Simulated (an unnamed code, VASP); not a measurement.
# PtSe2 in two plane-wave programs

Wanted: the spread between two codes on one cell, functional and k mesh. Of the first pair: The structure shown is the start of the unnamed-code relaxation below; VASP solves that cell, so the two are compared at the walk's first step.

Method: plane waves, with VASP 6.6.1 beside it; PBE with D3(BJ), in the unnamed code.

## (1) The structure

The structure is trigonal, space group P-3m1 (No. 164). Conventional cell: a = 3.680 Å, b = 3.680 Å, c = 5.080 Å, α = 90.00°, β = 90.00°, γ = 120.00°. Se has 3 Pt at 2.49 Å nearest. Nearest to Pt lie 6 Se at 2.49 Å. Farther neighbours and most contacts between anions are not listed.

## (2) the unnamed code: relaxation, PBE with D3(BJ)

The unnamed code runs on its default PAW (the set named soft_2) files.

The two programs are compared at the cell with which this relaxation starts, whose forces are those of its first step.

input.yaml

```yaml
crystal:
  lattice:
    - [3.68, 0.0, 0.0]
    - [-1.84, 3.1869734859, 0.0]
    - [0.0, 0.0, 5.08]
  atoms:
    - { symbol: Se, position: [0.3333333333, 0.6666666667, 0.0] }
    - { symbol: Pt, position: [0.0, 0.0, 0.2559055118] }
    - { symbol: Se, position: [0.6666666667, 0.3333333333, 0.5118110236] }
kpoints:
  mp_grid: { grid: [8, 8, 6] }
scf:
  occupations: { method: fixed }
  max_iter: 120
hamiltonian:
  xc: pbe
  dispersion: d3bj
output: {}
relax:
  f_tol: 0.01
  max_steps: 40
  cell: { fix: [a, b, angles] }
```

Started as:

```console
$ dft run input.yaml --threads 4 --pin off --max-ram 10240MiB --backend cpu --events-out ev --progress --plain --runs-dir out
```

Numbers of over 12 decimals in the logs are rounded to 6 here.

The program printed:

```text
Engine: dft, x86_64-unknown-linux-gnu
Pseudopotentials: kind: paw
Pseudopotential: Se, paw, valence charge 16, recommended cutoff 420 eV (normal), Se.paw
Pseudopotential: Pt, paw, valence charge 18, recommended cutoff 420 eV (normal), Pt.paw
Functional definition: PBE
  parameter kappa = 0.804
  parameter beta = 0.066725
  exchange = pbe_x(kappa = kappa, mu = beta*pi^2/3)
  correlation = pbe_c(beta = beta)
Crystal: 3 atoms, lattice volume = 59.579 Å³
Basis set: ecut = 420 eV, 1157 PW (Γ), exchange–correlation on 50×50×72 points (8 copies of the dense FFT grid, shifted against one another)
Bands: 30, of which v1, the nominal top of the filled ones, is band 25 counted from 1 (24 counted from 0)
Symmetry: 12 space group operations
Space group: P-3m1 (ITA 164), of the structure as read, at distance tolerance 3.9e-5 Å
k-points: 50 of 384
Non-local potential: Se, projectors of the file, l = 0: 2, l = 1: 2, l = 2: 3, l = 3: 1
Non-local potential: Pt, projectors of the file, l = 0: 3, l = 1: 2, l = 2: 2, l = 3: 1
PAW form: soft (Blöchl's): semilocal exchange-correlation on the pseudo side does not see the compensation charge
PAW one-centre angular grid: Se, 590 points (default); XC on 64 Gauss nodes
PAW one-centre angular grid: Pt, 590 points (default); XC on 64 Gauss nodes
Initial density: superposition of atomic densities (neutral atoms: chi_scale 0, normalization atom), corrected by the library's trained network
Initial wavefunctions: pseudopotential atomic-orbital guess
Functional: x = pbe(κ = 0.804, μ = 0.219515), c = pbe(β = 0.066725)
SCF iter   1: F=—  HF=-23463.668913 eV  |F-HF|=—  |Δ(HF+E_count)|=         —  Δρ=4.00e-3  dr2=8.59e-3  ethr=1.77e-3  ⟨swp⟩=4.2  Hψ=4961  notcnv=0  defer=145
preconditioner: auto → Resta (q_TF=auto, 2.650 Å⁻¹)  ε∞=5.8  [insulator: Δε(μ)=0.060 eV  Ē_g=10.324 eV  n_scr=22 (ndim 8)  ℏωp=22.6 eV  f_vac=0.029  ε∞_Penn≈5.8]
SCF iter   2: F=—  HF=-23463.669343 eV  |F-HF|=—  |Δ(HF+E_count)|=   4.30e-4  Δρ=1.41e-3  dr2=9.62e-4  ethr=1.72e-5  ⟨swp⟩=2.0  Hψ=2521  notcnv=0  defer=150
SCF iter   3: F=—  HF=-23463.669415 eV  |F-HF|=—  |Δ(HF+E_count)|=   7.21e-5  Δρ=8.35e-4  dr2=3.06e-4  ethr=1.92e-6  ⟨swp⟩=2.6  Hψ=1883  notcnv=0  defer=150
SCF iter   4: F=—  HF=-23463.669475 eV  |F-HF|=—  |Δ(HF+E_count)|=   5.94e-5  Δρ=2.12e-4  dr2=2.41e-5  ethr=6.12e-7  ⟨swp⟩=2.0  Hψ=2006  notcnv=0  defer=148
SCF iter   5: F=—  HF=-23463.669477 eV  |F-HF|=—  |Δ(HF+E_count)|=   2.54e-6  Δρ=4.85e-5  dr2=1.99e-6  ethr=4.82e-8  ⟨swp⟩=2.0  Hψ=2498  notcnv=0  defer=50
SCF iter   6: F=—  HF=-23463.669478 eV  |F-HF|=—  |Δ(HF+E_count)|=   9.30e-7  Δρ=1.50e-5  dr2=1.50e-7  ethr=3.99e-9  ⟨swp⟩=2.0  Hψ=2500  notcnv=0  defer=50
SCF iter   7: F=-23463.669478 eV  HF=-23463.669478 eV  |F-HF|=2.51e-8  |Δ(HF+E_count)|=   2.97e-7  Δρ=3.93e-6  dr2=1.03e-8  ethr=2.00e-10  ⟨swp⟩=4.0  Hψ=5213  notcnv=0
SCF 1 converged in 7 iterations: F = -23463.669478 eV  dr2 = 1.03e-8
  greatest PAW one-centre occupation: 1.000 electrons in one spin orbital (limit 2), on the Pt atom at site 1 (counted from 0), in its partial waves of l = 0
relax step   1: F+E_penalty+E_count = -23463.66947835 eV  Δ(F+E_penalty+E_count) = +0.000e0 eV  max|allowed force component| = 4.158e-1 eV/Å  Δτ_max = 0.0000 Å  P = +4.859 GPa  Ω = 59.579 Å³  fix = [a, b, alpha, beta, gamma]  reactions: a +6.234, b +6.234 GPa  (7 SCF iters, dr2 threshold 1.00e-7 eV, accepted)
[...]
relax step   2: F+E_penalty+E_count = -23463.67228198 eV  Δ(F+E_penalty+E_count) = -2.804e-3 eV  max|allowed force component| = 3.663e-1 eV/Å  Δτ_max = 0.0770 Å  P = +1.497 GPa  Ω = 58.852 Å³  energy of the carried Pulay correction = +1.524e-4 eV  fix = [a, b, alpha, beta, gamma]  reactions: a +3.186, b +3.186 GPa  (7 SCF iters, dr2 threshold 3.00e-7 eV, accepted)
[...]
relax step   3: F+E_penalty+E_count = -23463.68361193 eV  Δ(F+E_penalty+E_count) = -1.133e-2 eV  max|allowed force component| = 1.282e-2 eV/Å  Δτ_max = 0.0355 Å  P = +2.964 GPa  Ω = 59.172 Å³  energy of the carried Pulay correction = +8.506e-5 eV  fix = [a, b, alpha, beta, gamma]  reactions: a +4.499, b +4.499 GPa  (6 SCF iters, dr2 threshold 3.00e-7 eV, accepted)
[...]
relax step   4: F+E_penalty+E_count = -23463.68363437 eV  Δ(F+E_penalty+E_count) = -2.244e-5 eV  max|allowed force component| = 1.582e-4 eV/Å  Δτ_max = 0.0006 Å  P = +3.049 GPa  Ω = 59.145 Å³  energy of the carried Pulay correction = +9.059e-5 eV  fix = [a, b, alpha, beta, gamma]  reactions: a +4.579, b +4.579 GPa  (4 SCF iters, dr2 threshold 2.89e-8 eV, accepted)
[...]
relax step   5: F+E_penalty+E_count = -23463.68354297 eV  Δ(F+E_penalty+E_count) = +9.140e-5 eV  max|allowed force component| = 1.426e-4 eV/Å  Δτ_max = 0.0000 Å  P = +3.049 GPa  Ω = 59.145 Å³  fix = [a, b, alpha, beta, gamma]  reactions: a +4.578, b +4.578 GPa  stress off target by 1.05e-2 GPa on what of the cell is left free  SCF on the basis re-selected at this cell (its energy is not comparable with the rows above)  (6 SCF iters)
basis re-selected at this cell: Δ(F+E_penalty+E_count) = +9.140e-5 eV, ΔP = +0.000 GPa vs the last step (what re-selecting the basis moved, of the pressure what is left beyond the Pulay correction that the steps carried, after the strain that the cell walked since its last selection, with what the two solves' SCF thresholds leave and, on support functions, any second-order correction that the steps lacked; it is no m [...]
SCF converged after 6 iterations
Free energy (F): -23463.683543 eV
Harris-Foulkes:  -23463.683543 eV  (|F-HF|=3.64e-12)
Internal energy: -23463.683543 eV  (E = F + TS)
E sigma→0 (E₀):  -23463.683543 eV
Fermi energy:    14.391899 eV
--- Per-component energies (eV) ---
  E_band       = -932.523601
  E_kinetic    = 876.199851
  E_local      = -6541.211203  (includes V_loc(G=0)·N_el)
  E_nonlocal   = -990.364526
  E_hartree    = 3038.536171
  E_xc         = -471.369565
  E_vxc        = -500.856501  (∫ρ·V_xc dr)
  E_paw        = -13277.938558  (= ΣΔE_a)
  E_vpaw       = 146.637527  (= ΣTr[D̂ρ^β])
  E_aug_tail   = -0.000994  (compensation charges beyond the density's cutoff)
  E_ewald      = -6096.059510
  E_disp       = -1.475209  (pairwise vdW)
  E_smearing   = -0.000000  (= −TS)
  E_closure    = 0.000000  (closes the sum)
  Σ components = -23463.683543   (vs F -23463.683543, Δ=0.00e0)
--- Forces (eV/Å), atoms counted from 1 ---
  atom   1  Se    -0.00000000    -0.00000000    -0.00014263
  atom   2  Pt     0.00000000    -0.00000000     0.00000000
  atom   3  Se     0.00000000     0.00000000     0.00014263
  max |Σ_I F_I| component: 2.71e-20 eV/Å
--- Stress (GPa, compression-positive) ---
        4.578389      -0.000000      -0.000000
       -0.000000       4.578389      -0.000000
       -0.000000      -0.000000      -0.010525
  P = ⅓ Tr σ = 3.0488 GPa (30.488 kbar)
--- Band table (eV; the first three rows and the last of 50) ---
  k-point 0: bands = [... 21 lower, 11.0451, 12.8883, 12.8883, 14.3919, 15.0567, 15.0567, 17.4231, 18.1259, ... 1 higher]
  k-point 1: bands = [... 21 lower, 11.0233, 12.7121, 12.7121, 13.6944, 15.3318, 15.3318, 17.6597, 18.8141, ... 1 higher]
  k-point 2: bands = [... 21 lower, 10.8932, 12.4233, 12.4233, 12.5436, 15.8550, 15.8550, 18.2791, 19.9309, ... 1 higher]
  k-point 49: bands = [... 21 lower, 9.8705, 10.2572, 11.2495, 11.3603, 15.6742, 16.0497, 19.9061, 20.4114, ... 1 higher]
--- Relaxed structure (4 steps of the walk, 4 accepted, 1 SCFs on fresh bases) ---
  F+E_penalty+E_count = -23463.68354297 eV   max|allowed force component| = 1.426e-4 eV/Å   (the final SCF, on the basis selected at the relaxed cell)
  cell:  # Å, volume = 59.1454 Å³
    - [3.680000, 0, 0]
    - [-1.840000, 3.186973, 0]
    - [0, 0, 5.043064]
  atoms:
    - { symbol: Se, position: [0.333333, 0.666667, -0.00806823] }
    - { symbol: Pt, position: [0, 0, 0.2559055118] }
    - { symbol: Se, position: [0.666667, 0.333333, 0.519879] }
```

Elapsed: 4.6 s, on 4 threads of AMD EPYC 7B13 (Zen 3), shared host; peak memory 0.49 GiB.

Reading the cycles: dr2 is the Hartree energy of the density residual (eV), the measure of convergence; HF is the Harris–Foulkes estimate of the energy, which meets the free energy F at convergence.

## (3) VASP: single point, PBE with D3(BJ), start cell, pair 1

The same cell, functional and mesh now go to VASP, with its own data sets.

Lines of VASP's logs that name or quote its potential files are left out.

INCAR

```
SYSTEM = PtSe2
PREC = Accurate
ENCUT = 400
EDIFF = 1E-06
NELM = 120
ISMEAR = 0
SIGMA = 0.01
LREAL = .FALSE.
ALGO = Normal
GGA = PE
IVDW = 12
NBANDS = 17
LASPH = .TRUE.
LORBIT = 11
LWAVE = .FALSE.
LCHARG = .FALSE.
ISIF = 2
GGA_COMPAT = .FALSE.
```

POSCAR

```
PtSe2
1.0
    3.6800000000      0.0000000000      0.0000000000
   -1.8400000000      3.1869730000      0.0000000000
    0.0000000000      0.0000000000      5.0800000000
Se Pt
2 1
Direct
    0.3333333856      0.6666667713      0.0000000000
    0.6666666144      0.3333332287      0.5118110236
    0.0000000000      0.0000000000      0.2559055118
```

KPOINTS

```
Automatic mesh
0
Gamma
8 8 6
0 0 0
```

PAW data sets: Se and Pt (PBE family, release 64).

Started as:

```console
$ mpirun -np 1 vasp_std
```

The program printed:

```text
[banner, memory and clock lines left out]
running    1 mpi-ranks, on    1 nodes
 distrk:  each k-point on    1 cores,    1 groups
 distr:  one band on    1 cores,    1 groups

 POSCAR found type information on POSCAR SePt
 POSCAR found :  2 types and       3 ions
 LDA part: xc-table for (Slater+PW92), standard interpolation
 POSCAR, INCAR and KPOINTS ok, starting setup
 FFT: planning ... GRIDC
 FFT: planning ... GRID_SOFT
 FFT: planning ... GRID
 WAVECAR not read
 entering main loop
       N       E                     dE             d eps       ncg     rms          rms(c)
DAV:   1     0.915195075936E+02    0.91520E+02   -0.89321E+03  1700   0.938E+02
DAV:   2    -0.112643300184E+02   -0.10278E+03   -0.10027E+03  2173   0.195E+02
DAV:   3    -0.148991805393E+02   -0.36349E+01   -0.36180E+01  2027   0.382E+01
DAV:   4    -0.149230674447E+02   -0.23887E-01   -0.23880E-01  2236   0.339E+00
DAV:   5    -0.149233276617E+02   -0.26022E-03   -0.26021E-03  2079   0.329E-01    0.133E+01
DAV:   6    -0.143406440612E+02    0.58268E+00   -0.42401E+00  1733   0.193E+01    0.809E+00
DAV:   7    -0.141625020411E+02    0.17814E+00   -0.82660E-01  1733   0.913E+00    0.401E+00
DAV:   8    -0.141438184623E+02    0.18684E-01   -0.47386E-02  1916   0.179E+00    0.911E-01
DAV:   9    -0.141428603650E+02    0.95810E-03   -0.43559E-03  2109   0.616E-01    0.182E-01
DAV:  10    -0.141430118253E+02   -0.15146E-03   -0.72328E-04  1930   0.174E-01    0.241E-02
DAV:  11    -0.141430109147E+02    0.91063E-06   -0.57713E-05  1978   0.489E-02    0.249E-02
DAV:  12    -0.141430138712E+02   -0.29565E-05   -0.80895E-06  2010   0.174E-02    0.716E-03
DAV:  13    -0.141430139936E+02   -0.12237E-06   -0.56521E-07  1572   0.501E-03
   1 F= -.15604886E+02 E0= -.15604850E+02  d E =-.738739E-04
```

Hardware: 1 MPI rank of AMD EPYC 7R43 (Zen 3), shared host.

(Continued in part 2 of 2.)

[Lines on the potential files, build, host, timing and source positions are cut from VASP's logs without a mark.]

[Logs are printed without paths, hosts, clocks, repeated set-up lines and the standing remarks that a program may print on its own settings, such as how far it seeks lower states.]

[Hosts, paths, dates, database ids (printed as entryN), source tags and the programs' standing remarks are cut or masked in the printed files.]

[VASP runs that did not converge can be left out without a line of their own.]
